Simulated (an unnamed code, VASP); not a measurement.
**TiO2 in two plane-wave programs**

Wanted: the spread between two codes on one cell, functional and k mesh. The structure shown is the start of the unnamed-code relaxation below; VASP solves that cell, so the two are compared at the walk's first step.

Program: the unnamed code. Level of theory: plane waves, with VASP 6.6.1 beside it; PBE. Results are calculated unless marked as measured.

## 1. Starting point

The cell holds 9 atoms: 3 Ti and 6 O. Its edges and angles: a = 4.992 Å, b = 4.992 Å, c = 28.700 Å, α = 90.0°, β = 90.0°, γ = 60.0°. It derives from TiO2. Vacuum lies along c.

## 2. The unnamed code: relaxation, PBE

The unnamed code runs on its default PAW (the set named soft_2) files.

The two programs are compared at the cell with which this relaxation starts, whose forces are those of its first step.

input.yaml reads:

```yaml
crystal:
  lattice:
    - [-4.32300779, -2.4958897113, 0.0]
    - [-4.32300779, 2.4958897113, 0.0]
    - [0.0, 0.0, -28.7]
  atoms:
    - { symbol: Ti, position: [0.3333333333, 0.0, 0.6515679443] }
    - { symbol: Ti, position: [0.0, 0.6666666667, 0.6592334495] }
    - { symbol: Ti, position: [0.6666666667, 0.3333333333, 0.643902439] }
    - { symbol: O, position: [0.3488434613, 0.6589116027, 0.6123154583] }
    - { symbol: O, position: [-0.0077547826, 0.3255780982, 0.6123154955] }
    - { symbol: O, position: [0.658911884, 1.0155100178, 0.6123154212] }
    - { symbol: O, position: [0.3178232054, 0.6744217306, 0.6908204302] }
    - { symbol: O, position: [0.0077547826, 0.3410885685, 0.6908204673] }
    - { symbol: O, position: [0.6744214493, 0.9844899822, 0.6908203931] }
  periodic: [true, true, false]
kpoints:
  mp_grid: { grid: [6, 6, 1] }
hamiltonian:
  xc: pbe
scf:
  occupations: { method: fixed }
output:
  forces: true
  stress: true
  eigenvalues: true
relax:
  adjacent_minimum: "off"
  f_tol: 0.002
  max_steps: 120
  cell: { stress_2d_tol: 0.005 }
```

Launch:

```sh
$ dft run input.yaml --threads 8 --pin off --max-ram 14336MiB --backend cpu --events-out ev --progress --plain --runs-dir out
```

Numbers of over 12 decimals in the logs are rounded to 6 here.

The program printed:

```text
Warning: the atoms were moved onto the symmetric positions of the space group found under crystal.symmetry.tolerance 1.0e-5 (fractional; no operation is sought that the atoms, as they stand in a round, miss by more than twice it, and no atom is moved by as much as it), and the run uses the moved positions. Before a round's move an operation carried an atom to 3.11e-6 Å from where it should land, the largest such dist [...]
Engine: dft, aarch64-unknown-linux-gnu
Pseudopotentials: kind: paw
Pseudopotential: Ti, paw, valence charge 12, recommended cutoff 420 eV (normal), Ti.paw
Pseudopotential: O, paw, valence charge 6, recommended cutoff 420 eV (normal), O.paw
Functional definition: PBE
  parameter kappa = 0.804
  parameter beta = 0.066725
  exchange = pbe_x(kappa = kappa, mu = beta*pi^2/3)
  correlation = pbe_c(beta = beta)
Crystal: 9 atoms, lattice volume = 619.332 Å³
Basis set: ecut = 420 eV, 12149 PW (Γ), exchange–correlation on 72×72×384 points (8 copies of the dense FFT grid, shifted against one another)
Bands: 45, of which v1, the nominal top of the filled ones, is band 36 counted from 1 (35 counted from 0)
Symmetry: 6 space group operations
Space group: P321 (ITA 150), of the structure as read, at distance tolerance 8.5e-5 Å
k-points: 7 of 36 (time reversal used)
Non-local potential: Ti, projectors of the file, l = 0: 3, l = 1: 2, l = 2: 3, l = 3: 1
Non-local potential: O, projectors of the file, l = 0: 2, l = 1: 2, l = 2: 1
PAW form: soft (Blöchl's): semilocal exchange-correlation on the pseudo side does not see the compensation charge
PAW one-centre angular grid: Ti, 590 points (default); XC on 64 Gauss nodes
PAW one-centre angular grid: O, 110 points (default); XC on 64 Gauss nodes
Initial density: superposition of atomic densities (neutral atoms: chi_scale 0, normalization atom), corrected by the library's trained network
Initial wavefunctions: pseudopotential atomic-orbital guess
Functional: x = pbe(κ = 0.804, μ = 0.219515), c = pbe(β = 0.066725)
[...]
preconditioner: auto → Resta (q_TF=auto, 1.903 Å⁻¹)  ε∞=2.2  [insulator: Δε(μ)=1.945 eV  Ē_g=9.449 eV  n_scr=82 (ndim 8)  ℏωp=10.3 eV  f_vac=0.813  ε∞_Penn≈2.2  vacuum switching on, ρ_ref=6.5e-3 e/Å³]
SCF iter   2: F=—  HF=-10911.446441 eV  |F-HF|=—  |Δ(HF+E_count)|=   7.65e-5  Δρ=6.59e-5  dr2=3.20e-5  ethr=3.28e-8  ⟨swp⟩=2.4  Hψ=498  notcnv=0  defer=23
SCF iter   3: F=—  HF=-10911.446433 eV  |F-HF|=—  |Δ(HF+E_count)|=   7.52e-6  Δρ=2.42e-5  dr2=4.17e-6  ethr=3.28e-8  ⟨swp⟩=2.9  Hψ=508  notcnv=0  defer=23
SCF iter   4: F=—  HF=-10911.446455 eV  |F-HF|=—  |Δ(HF+E_count)|=   2.12e-5  Δρ=7.62e-6  dr2=3.90e-7  ethr=5.79e-9  ⟨swp⟩=2.4  Hψ=491  notcnv=0  defer=23
SCF iter   5: F=—  HF=-10911.446455 eV  |F-HF|=—  |Δ(HF+E_count)|=   4.13e-8  Δρ=3.18e-6  dr2=7.26e-8  ethr=5.42e-10  ⟨swp⟩=3.1  Hψ=605  notcnv=0  defer=23
SCF iter   6: F=—  HF=-10911.446455 eV  |F-HF|=—  |Δ(HF+E_count)|=  7.60e-10  Δρ=7.50e-7  dr2=3.18e-9  ethr=1.01e-10  ⟨swp⟩=2.7  Hψ=496  notcnv=0  defer=23
SCF iter   7: F=-10911.446455 eV  HF=-10911.446455 eV  |F-HF|=7.06e-10  |Δ(HF+E_count)|=   3.22e-9  Δρ=2.42e-7  dr2=2.59e-10  ethr=3.95e-12  ⟨swp⟩=15.0  Hψ=2094  notcnv=0
SCF 10 converged in 7 iterations: F = -10911.446455 eV  dr2 = 2.59e-10
relax step  10: F+E_penalty+E_count = -10911.44645452 eV  Δ(F+E_penalty+E_count) = +1.860e-4 eV  max|allowed force component| = 1.452e-4 eV/Å  Δτ_max = 0.0006 Å  P = +0.003 N/m  Ω = 625.261 Å³  energy of the carried Pulay correction = -2.000e-4 eV  fix = [c, alpha, beta]  reactions: c +0.000 N/m  (7 SCF iters, dr2 threshold 2.85e-9 eV, accepted)
iter 1 solved again at ethr=1.33e-6 eV; its pass at ethr=3.10e-3 eV (dr2=9.60e-4 eV) is discarded
SCF iter   1: F=—  HF=-10911.446582 eV  |F-HF|=—  |Δ(HF+E_count)|=         —  Δρ=7.29e-6  dr2=2.74e-8  ethr=1.33e-6  ⟨swp⟩=5.0  Hψ=2661  notcnv=0  defer=49
eigensolver tolerance schedule: the retry pair's looser diagonalisation over-reported the residual by 35036.07 of it (diagonalisation noise at an unbounded share of the residual, at the tolerance the schedule requests for it); recorded, not acted on — ethr = c·dr2/N_el stays at c = 1.0e-1
preconditioner: auto → Resta (q_TF=auto, 1.903 Å⁻¹)  ε∞=2.2  [insulator: Δε(μ)=1.946 eV  Ē_g=9.464 eV  n_scr=82 (ndim 8)  ℏωp=10.3 eV  f_vac=0.813  ε∞_Penn≈2.2  vacuum switching on, ρ_ref=6.5e-3 e/Å³]
SCF iter   2: F=—  HF=-10911.446619 eV  |F-HF|=—  |Δ(HF+E_count)|=   3.65e-5  Δρ=3.86e-6  dr2=1.43e-8  ethr=3.81e-11  ⟨swp⟩=6.9  Hψ=1394  notcnv=0  defer=48
SCF iter   3: F=—  HF=-10911.446640 eV  |F-HF|=—  |Δ(HF+E_count)|=   2.08e-5  Δρ=2.71e-6  dr2=4.71e-9  ethr=1.99e-11  ⟨swp⟩=3.1  Hψ=523  notcnv=0  defer=48
SCF iter   4: F=—  HF=-10911.446664 eV  |F-HF|=—  |Δ(HF+E_count)|=   2.43e-5  Δρ=1.52e-6  dr2=6.94e-9  ethr=6.54e-12  ⟨swp⟩=3.7  Hψ=597  notcnv=0  defer=48
SCF iter   5: F=—  HF=-10911.446676 eV  |F-HF|=—  |Δ(HF+E_count)|=   1.23e-5  Δρ=2.82e-7  dr2=4.65e-10  ethr=6.54e-12  ⟨swp⟩=4.0  Hψ=602  notcnv=0  defer=48
SCF iter   6: F=—  HF=-10911.446677 eV  |F-HF|=—  |Δ(HF+E_count)|=   7.52e-7  Δρ=1.27e-7  dr2=4.90e-11  ethr=6.46e-13 (applied; sched 1.00e-12)  ⟨swp⟩=3.4  Hψ=606  notcnv=0  defer=48
SCF iter   7: F=—  HF=-10911.446677 eV  |F-HF|=—  |Δ(HF+E_count)|=   1.17e-7  Δρ=1.85e-8  dr2=1.87e-12  ethr=6.80e-14 (applied; sched 1.00e-12)  ⟨swp⟩=3.3  Hψ=686  notcnv=0  defer=48
SCF iter   8: F=-10911.446677 eV  HF=-10911.446677 eV  |F-HF|=6.26e-10  |Δ(HF+E_count)|=  5.46e-10  Δρ=5.20e-9  dr2=1.56e-13  ethr=1.00e-12  ⟨swp⟩=22.7  Hψ=2480  notcnv=0
SCF 11 converged in 8 iterations: F = -10911.446677 eV  dr2 = 1.56e-13
relax step  11: F+E_penalty+E_count = -10911.44667709 eV  Δ(F+E_penalty+E_count) = -2.226e-4 eV  max|allowed force component| = 1.423e-4 eV/Å  Δτ_max = 0.0000 Å  P = +0.004 N/m  Ω = 625.261 Å³  fix = [c, alpha, beta]  reactions: c +0.000 N/m  stress off target by 3.85e-3 N/m on what of the cell is left free  SCF on the basis re-selected at this cell (its energy is not comparable with the rows above)  (8 SCF iters)
basis re-selected at this cell: Δ(F+E_penalty+E_count) = -2.226e-4 eV, ΔP = +0.001 N/m vs the last step (what re-selecting the basis moved, of the pressure what is left beyond the Pulay correction that the steps carried, after the strain that the cell walked since its last selection, with what the two solves' SCF thresholds leave and, on support functions, any second-order correction that the steps lacked; it is no m [...]
SCF converged after 8 iterations
Free energy (F): -10911.446677 eV
Harris-Foulkes:  -10911.446677 eV  (|F-HF|=6.26e-10)
Internal energy: -10911.446677 eV  (E = F + TS)
E sigma→0 (E₀):  -10911.446677 eV
Fermi energy:    -8.323796 eV
--- Per-component energies (eV) ---
  E_band       = -1811.533958
  E_kinetic    = 1865.706894
  E_local      = -135515.306382  (includes V_loc(G=0)·N_el)
  E_nonlocal   = 300.484569
  E_hartree    = 66593.473901
  E_xc         = -736.721294
  E_vxc        = -932.680755  (∫ρ·V_xc dr)
  E_paw        = -4084.171897  (= ΣΔE_a)
  E_vpaw       = -716.701024  (= ΣTr[D̂ρ^β])
  E_aug_tail   = 0.014848  (compensation charges beyond the density's cutoff)
  E_ewald      = 60665.072684
  E_smearing   = -0.000000  (= −TS)
  E_closure    = 0.000000  (closes the sum)
  Σ components = -10911.446677   (vs F -10911.446677, Δ=0.00e0)
--- Forces (eV/Å), atoms counted from 1 ---
  atom   1  Ti     0.00000000     0.00000000     0.00000000
  atom   2  Ti     0.00000000     0.00000000    -0.00014228
  atom   3  Ti     0.00000000     0.00000000     0.00014228
  atom   4  O     -0.00008168    -0.00003825    -0.00000656
  atom   5  O      0.00007396    -0.00005161    -0.00000656
  atom   6  O      0.00000771     0.00008986    -0.00000656
  atom   7  O     -0.00000771     0.00008986     0.00000656
  atom   8  O     -0.00007396    -0.00005161     0.00000656
  atom   9  O      0.00008168    -0.00003825     0.00000656
  max |Σ_I F_I| component: 1.36e-17 eV/Å
--- 2D stress c σ (N/m, compression-positive) ---
        0.003852       0.000000       0.000000
        0.000000       0.003852      -0.000000
        0.000000      -0.000000       0.000000
  P = ½ c Tr σ = 0.0039 N/m
--- Band table (eV; the first three rows and the last of 7) ---
  k-point 0: bands = [... 32 lower, -9.9881, -9.1910, -8.5383, -8.5383, -6.0155, -6.0155, -5.2328, -4.6658, ... 5 higher]
  k-point 1: bands = [... 32 lower, -10.0228, -9.0849, -8.5365, -8.4637, -6.2583, -6.0670, -5.0920, -4.8340, ... 5 higher]
  k-point 2: bands = [... 32 lower, -9.7624, -8.9421, -8.5486, -8.3813, -6.3782, -5.9756, -5.4719, -4.9208, ... 5 higher]
  k-point 6: bands = [... 32 lower, -10.0099, -8.7806, -8.7806, -8.3238, -6.2340, -5.7998, -5.7998, -4.6631, ... 5 higher]
--- Relaxed structure (9 steps of the walk, 9 accepted, 2 SCFs on fresh bases) ---
  F+E_penalty+E_count = -10911.44667709 eV   max|allowed force component| = 1.423e-4 eV/Å   (the final SCF, on the basis selected at the relaxed cell)
  cell:  # Å, volume = 625.2610 Å³
    - [-4.343652, -2.507809, 0]
    - [-4.343652, 2.507809, 0]
    - [0, 0, -28.7]
  atoms:
    - { symbol: Ti, position: [0.333333, -2.7755575615628914e-17, 0.651568] }
    - { symbol: Ti, position: [-5.551115123125783e-17, 0.666667, 0.664841] }
    - { symbol: Ti, position: [0.666667, 0.333333, 0.638295] }
    - { symbol: O, position: [0.332945, 0.673739, 0.611786] }
    - { symbol: O, position: [0.00707262, 0.326649, 0.611786] }
    - { symbol: O, position: [0.659983, 0.999611, 0.611786] }
    - { symbol: O, position: [0.333722, 0.673351, 0.691349] }
    - { symbol: O, position: [0.00668393, 0.326261, 0.691349] }
    - { symbol: O, position: [0.659594, 1.000389, 0.691349] }
```

Wall time 40 s (8 threads of Arm Neoverse V1, shared host); peak memory 1.3 GiB.

The column dr2 measures how far the density is from self-consistency, as an energy; F and HF (Harris–Foulkes) agree once it is small.

## 3. VASP: single point, PBE, start cell, pair 1

The same cell, functional and mesh now go to VASP, with its own data sets.

Lines of VASP's logs that name or quote its potential files are left out.

INCAR reads:

```
SYSTEM = TiO2
PREC = Accurate
ENCUT = 520
EDIFF = 1E-06
NELM = 120
ISMEAR = 0
SIGMA = 0.01
LREAL = .FALSE.
ALGO = Normal
GGA = PE
NBANDS = 45
LASPH = .TRUE.
LORBIT = 11
LWAVE = .FALSE.
LCHARG = .FALSE.
ISIF = 2
LDIPOL = .TRUE.
IDIPOL = 3
DIPOL = 0.5 0.5 0.652
LVHAR = .TRUE.
GGA_COMPAT = .FALSE.
EFERMI = MIDGAP
NELMDL = -8
KPAR = 2
```

POSCAR reads:

```
TiO2
1.0
   -4.3230080000     -2.4958900000      0.0000000000
   -4.3230080000      2.4958900000      0.0000000000
    0.0000000000      0.0000000000    -28.7000000000
Ti O
3 6
Direct
    0.3333333051      0.0000001053      0.6515679443
    0.9999999718      0.6666667720      0.6592334496
    0.6666666384      0.3333334386      0.6439024390
    0.3488433379      0.6589117748      0.6123154704
    0.9922449746      0.3255784030      0.6123154704
    0.6589116028      0.0155101381      0.6123154704
    0.3178232723      0.6744218076      0.6908204182
    0.0077550074      0.3410884357      0.6908204182
    0.6744216356      0.9844900725      0.6908204182
```

KPOINTS reads:

```
Automatic mesh
0
Gamma
6 6 1
0 0 0
```

The projector-augmented-wave data sets are Ti_sv and O (PBE family, release 64).

Launch:

```sh
$ mpirun -np 2 vasp_std
```

The program printed:

```text
[banner, memory and clock lines left out]
running    2 mpi-ranks, on    1 nodes
 distrk:  each k-point on    1 cores,    2 groups
 distr:  one band on    1 cores,    1 groups

 POSCAR found type information on POSCAR TiO
 POSCAR found :  2 types and       9 ions
 LDA part: xc-table for (Slater+PW92), standard interpolation
 POSCAR, INCAR and KPOINTS ok, starting setup
 FFT: planning ... GRIDC
 FFT: planning ... GRID_SOFT
 FFT: planning ... GRID
 WAVECAR not read
 entering main loop
       N       E                     dE             d eps       ncg     rms          rms(c)
DAV:   1     0.839853965421E+03    0.83985E+03   -0.33992E+04   774   0.131E+03
DAV:   2     0.644758444132E+02   -0.77538E+03   -0.76099E+03   868   0.375E+02
DAV:   3    -0.870515007515E+02   -0.15153E+03   -0.15039E+03   826   0.168E+02
DAV:   4    -0.988015462494E+02   -0.11750E+02   -0.11732E+02  1031   0.488E+01
DAV:   5    -0.994532498130E+02   -0.65170E+00   -0.65151E+00   956   0.960E+00
DAV:   6    -0.994758821695E+02   -0.22632E-01   -0.22631E-01  1028   0.203E+00
DAV:   7    -0.994763949503E+02   -0.51278E-03   -0.51277E-03   932   0.289E-01
DAV:   8    -0.994764123793E+02   -0.17429E-04   -0.17429E-04   996   0.548E-02    0.388E+01
DAV:   9    -0.804137557268E+02    0.19063E+02   -0.20541E+02   905   0.992E+01    0.247E+01
DAV:  10    -0.781464888170E+02    0.22673E+01   -0.10504E+02   874   0.625E+01    0.148E+01
DAV:  11    -0.759334163094E+02    0.22131E+01   -0.19486E+01   858   0.330E+01    0.544E+00
DAV:  12    -0.757223547548E+02    0.21106E+00   -0.29749E+00   927   0.107E+01    0.229E+00
DAV:  13    -0.757133233964E+02    0.90314E-02   -0.13276E-01   951   0.372E+00    0.165E+00
DAV:  14    -0.757108788265E+02    0.24446E-02   -0.87221E-02   868   0.225E+00    0.370E-01
[...]
DAV:  22    -0.757110937295E+02   -0.14324E-03   -0.82571E-06   640   0.184E-02    0.338E-03
DAV:  23    -0.757111966611E+02   -0.10293E-03   -0.52800E-06   578   0.859E-03    0.215E-03
DAV:  24    -0.757112374302E+02   -0.40769E-04   -0.23016E-06   546   0.589E-03    0.850E-04
DAV:  25    -0.757112491593E+02   -0.11729E-04   -0.30217E-07   426   0.325E-03    0.940E-04
DAV:  26    -0.757112604417E+02   -0.11282E-04   -0.43290E-07   450   0.193E-03    0.587E-04
DAV:  27    -0.757112654912E+02   -0.50495E-05   -0.12993E-07   421   0.175E-03    0.214E-04
DAV:  28    -0.757112671080E+02   -0.16169E-05   -0.65920E-08   390   0.913E-04    0.279E-04
DAV:  29    -0.757112679833E+02   -0.87526E-06   -0.20444E-08   390   0.759E-04
   1 F= -.75711268E+02 E0= -.75711268E+02  d E =0.000000E+00
```

OUTCAR, selected parts (step 3):

```text
ion  position               nearest neighbor table
   1  0.333  0.000  0.652-   6 2.01   7 2.01   4 2.01   9 2.01   8 2.01   5 2.01   3 2.89   2 2.89
                             3 2.89   2 2.89   3 2.89   2 2.89
   2  1.000  0.667  0.659-   7 1.84   8 1.84   9 1.84   5 2.19   4 2.19   6 2.19   1 2.89   1 2.89
                             1 2.89   3 2.92   3 2.92   3 2.92
   3  0.667  0.333  0.644-   6 1.84   5 1.84   4 1.84   8 2.19   9 2.19   7 2.19   1 2.89   1 2.89
                             1 2.89   2 2.92   2 2.92   2 2.92
   4  0.349  0.659  0.612-   3 1.84   1 2.01   2 2.19
   5  0.992  0.326  0.612-   3 1.84   1 2.01   2 2.19
   6  0.659  0.016  0.612-   3 1.84   1 2.01   2 2.19
   7  0.318  0.674  0.691-   2 1.84   1 2.01   3 2.19
   8  0.008  0.341  0.691-   2 1.84   1 2.01   3 2.19
   9  0.674  0.984  0.691-   2 1.84   1 2.01   3 2.19

  LATTYP: Found a hexagonal cell.
 ALAT       =     4.9917797488
 C/A-ratio  =     5.7494523886

 Subroutine GETGRP returns: Found  6 space group operations
 (whereof  1 operations were pure point group operations)

The static configuration has the point symmetry C_1 .
 The point group associated with its full space group is D_3 .

 Found      7 irreducible k-points:

   k-points           NKPTS =      7   k-points in BZ     NKDIM =      7   number of bands    NBANDS=     45

   dimension x,y,z NGX =    40 NGY =   40 NGZ =  216
   dimension x,y,z NGXF=    80 NGYF=   80 NGZF=  432

   ENCUT  =  520.0 eV  38.22 Ry    6.18 a.u.   9.28  9.28 53.36*2*pi/ulx,y,z

   NELECT =      72.0000    total number of electrons

 k-points in reciprocal lattice and weights: Automatic mesh
   0.00000000  0.00000000  0.00000000       0.028
   0.16666667  0.00000000  0.00000000       0.167
   0.33333333  0.00000000  0.00000000       0.167
   0.50000000  0.00000000  0.00000000       0.083
   0.33333333  0.16666667  0.00000000       0.167
   0.50000000  0.16666667  0.00000000       0.333
  -0.33333333  0.33333333  0.00000000       0.056

 dipolmoment           0.000000      0.000000     -0.000003 electrons x Angstroem

 average (electrostatic) potential at core
       1 -87.3404       2 -86.7643       3 -86.7643       4 -80.5554       5 -80.5554
       6 -80.5554       7 -80.5554       8 -80.5554       9 -80.5554

 E-fermi :  -5.6248

 k-point     1 :       0.0000    0.0000    0.0000
  band No.  band energies     occupation
    ...
     32      -8.1839      2.00000
     33      -8.1115      2.00000
     34      -7.1848      2.00000
     35      -6.7607      2.00000
     36      -6.7607      2.00000
     37      -4.4377      0.00000
     38      -4.4377      0.00000
     39      -3.5596      0.00000
     40      -2.8263      0.00000
     41      -2.7628      0.00000
    ...

 k-point     2 :       0.1667    0.0000    0.0000
  band No.  band energies     occupation
    ...
     32      -8.3367      2.00000
     33      -8.2146      2.00000
     34      -7.0465      2.00000
     35      -6.7248      2.00000
     36      -6.6800      2.00000
     37      -4.6569      0.00000
     38      -4.5011      0.00000
     39      -3.4396      0.00000
     40      -2.9502      0.00000
     41      -2.6342      0.00000
    ...

 k-point     3 :       0.3333    0.0000    0.0000
  band No.  band energies     occupation
    ...
     32      -8.4345      2.00000
     33      -8.0174      2.00000
     34      -6.8861      2.00000
     35      -6.6851      2.00000
     36      -6.5712      2.00000
     37      -4.7554      0.00000
     38      -4.4445      0.00000
     39      -3.8744      0.00000
     40      -2.8238      0.00000
     41      -2.5026      0.00000
    ...

  Total        4.1765644      4.1765649      2.4533705      0.0000000      0.0000000      0.0000000
  in kB       10.8045427     10.8045441      6.3467347      0.0000000      0.0000000      0.0000000
  external PRESSURE =       9.3186072 kB  Pullay stress =       0.0000000 kB

  energy-cutoff  :      520.00
  volume of cell :      619.33
      direct lattice vectors                 reciprocal lattice vectors
    -4.323008000 -2.495890000  0.000000000    -0.115660207 -0.200329341  0.000000000
    -4.323008000  2.495890000  0.000000000    -0.115660207  0.200329341  0.000000000
     0.000000000  0.000000000-28.700000000     0.000000000  0.000000000 -0.034843206

 POSITION                                       TOTAL-FORCE (eV/Angst)
 -----------------------------------------------------------------------------------
     -1.44100     -0.83196    -18.70000         0.000000      0.000000     -0.000000
     -7.20501     -0.83196    -18.92000         0.000000      0.000000     -0.298483
     -4.32301     -0.83196    -18.48000         0.000000     -0.000000      0.298483
     -4.35653      0.77390    -17.57345        -0.221045      0.734831      0.366661
     -5.69696     -1.66393    -17.57345        -0.525860     -0.558846      0.366661
     -2.91553     -1.60586    -17.57345         0.746905     -0.175985      0.366661
     -4.28948      0.89003    -19.82655        -0.746905     -0.175985     -0.366661
     -1.50805      0.83196    -19.82655         0.525860     -0.558846     -0.366661
     -7.17149      0.77390    -19.82655         0.221045      0.734831     -0.366661
 -----------------------------------------------------------------------------------
    total drift:                                0.000028     -0.000109      0.000586

  FREE ENERGIE OF THE ION-ELECTRON SYSTEM (eV)
  ---------------------------------------------------
  free  energy   TOTEN  =       -75.7112679833 eV

  energy  without entropy=      -75.7112679833  energy(sigma->0) =      -75.71126798

 vacuum level on the upper side and lower side of the slab         1.966         1.966

 total charge
# of ion       s       p       d       tot
------------------------------------------
    1        2.212   6.255   1.825  10.292
    2        2.233   6.276   1.979  10.488
    3        2.233   6.276   1.979  10.488
    4        1.586   3.420   0.000   5.006
    5        1.586   3.420   0.000   5.006
    6        1.586   3.420   0.000   5.006
    7        1.586   3.420   0.000   5.006
    8        1.586   3.420   0.000   5.006
    9        1.586   3.420   0.000   5.006
--------------------------------------------------
tot         16.193  39.328   5.782  61.303

[... 3 further parts left out ...]
```

The run ends at a pressure of 0.93 GPa, with forces up to 0.85 eV/Å.

(Continued in part 2 of 2.)

[Lines on the potential files, build, host, timing and source positions are cut from VASP's logs without a mark.]

[Logs are printed without paths, hosts, clocks, repeated set-up lines and the standing remarks that a program may print on its own settings, such as how far it seeks lower states.]

[Hosts, paths, dates, database ids (printed as entryN), source tags and the programs' standing remarks are cut or masked in the printed files.]

[VASP runs that did not converge can be left out without a line of their own.]
